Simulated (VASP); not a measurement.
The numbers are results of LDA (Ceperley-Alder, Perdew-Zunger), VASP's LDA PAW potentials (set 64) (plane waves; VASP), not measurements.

VASP input:

File KPOINTS:
```
K-points
0
G
12 12 12
0 0 0
```

### POSCAR
```
Ir
2.7867280
  0.0000000000   0.7071066857   0.7071066857
  0.7071066857   0.0000000000   0.7071066857
  0.7071066857   0.7071066857   0.0000000000
Ir
1
Cart
  0.0000000000   0.0000000000   0.0000000000
```

**INCAR**
```
! general
SYSTEM  = Ir
PREC    = Accurate
ENCUT   = 300   ! plane-wave cut-off (eV)
LREAL   = .FALSE.
LASPH   = .TRUE.   ! aspherical one-centre terms

! electronic loop
EDIFF   = 1E-6
NELM    = 100
ALGO    = Normal   ! blocked Davidson
LMAXMIX = 6   ! l cut-off of mixed one-centre charges

! smearing
ISMEAR  = -1   ! Fermi-Dirac
SIGMA   = 0.05

! ions
ISIF    = 2   ! forces and stress, cell fixed

! output
LWAVE   = .FALSE.
LCHARG  = .FALSE.
```

POTCAR, in this order: Ir (LDA.64 set). Program: vasp_std.

What VASP printed:

File OSZICAR:
```
       N       E                     dE             d eps       ncg     rms          rms(c)
DAV:   1     0.172717732801E+02    0.17272E+02   -0.32560E+03  1432   0.627E+02
DAV:   2    -0.104898054285E+02   -0.27762E+02   -0.25371E+02  1176   0.151E+02
DAV:   3    -0.108650564470E+02   -0.37525E+00   -0.37470E+00  1656   0.220E+01
DAV:   4    -0.108668665816E+02   -0.18101E-02   -0.18101E-02  1472   0.113E+00
DAV:   5    -0.108668745752E+02   -0.79936E-05   -0.79930E-05  1776   0.521E-02    0.125E+01
DAV:   6    -0.102898743323E+02    0.57700E+00   -0.14472E+00  1320   0.161E+01    0.463E+00
DAV:   7    -0.102108082360E+02    0.79066E-01   -0.29889E-01  1480   0.669E+00    0.156E+00
DAV:   8    -0.102060580362E+02    0.47502E-02   -0.14295E-03  1248   0.574E-01    0.855E-01
DAV:   9    -0.102038087306E+02    0.22493E-02   -0.12343E-03  1456   0.607E-01    0.212E-02
DAV:  10    -0.102038071068E+02    0.16238E-05   -0.47676E-06  1552   0.254E-02    0.668E-03
DAV:  11    -0.102038071746E+02   -0.67767E-07   -0.51333E-07   992   0.718E-03
   1 F= -.10203807E+02 E0= -.10201060E+02  d E =-.549490E-02
```

**OUTCAR**
```
------------------------ aborting loop because EDIFF is reached ----------------------------------------
  FORCE on cell =-STRESS in cart. coord.  units (eV):
  Direction    XX          YY          ZZ          XY          YZ          ZX
  --------------------------------------------------------------------------------------
  Total       -2.9703951     -2.9703951     -2.9703951      0.0000000      0.0000000      0.0000000
  in kB     -310.9970242   -310.9970242   -310.9970242      0.0000000      0.0000000      0.0000000
  external PRESSURE =    -310.9970242 kB  Pullay stress =       0.0000000 kB
  volume of cell :       15.30
      direct lattice vectors                 reciprocal lattice vectors
     0.000000000  1.970514000  1.970514000    -0.253740902  0.253740902  0.253740902
     1.970514000  0.000000000  1.970514000     0.253740902 -0.253740902  0.253740902
     1.970514000  1.970514000  0.000000000     0.253740902  0.253740902 -0.253740902
 POSITION                                       TOTAL-FORCE (eV/Angst)
 -----------------------------------------------------------------------------------
      0.00000      0.00000      0.00000         0.000000     -0.000000     -0.000000
 -----------------------------------------------------------------------------------
    total drift:                                0.000000      0.000000      0.000000
  FREE ENERGIE OF THE ION-ELECTRON SYSTEM (eV)
  ---------------------------------------------------
  free  energy   TOTEN  =       -10.2038071746 eV

  energy  without entropy=      -10.1983122757  energy(sigma->0) =      -10.20105973
```
(Selected blocks of OUTCAR.)

At this cut-off the stress carries a Pulay error, which pulls relaxed volumes low.

The structure is fcc Ir from a computed database's entry, with the cell stretched on purpose, which is the main cause of the large negative pressure; how it stands against other phases isn't given here. The cell was not relaxed at this level. The run is one of a series of settings (GGA removed, POTCAR Ir (LDA.64 set) against the base run), some of them coarse on purpose.
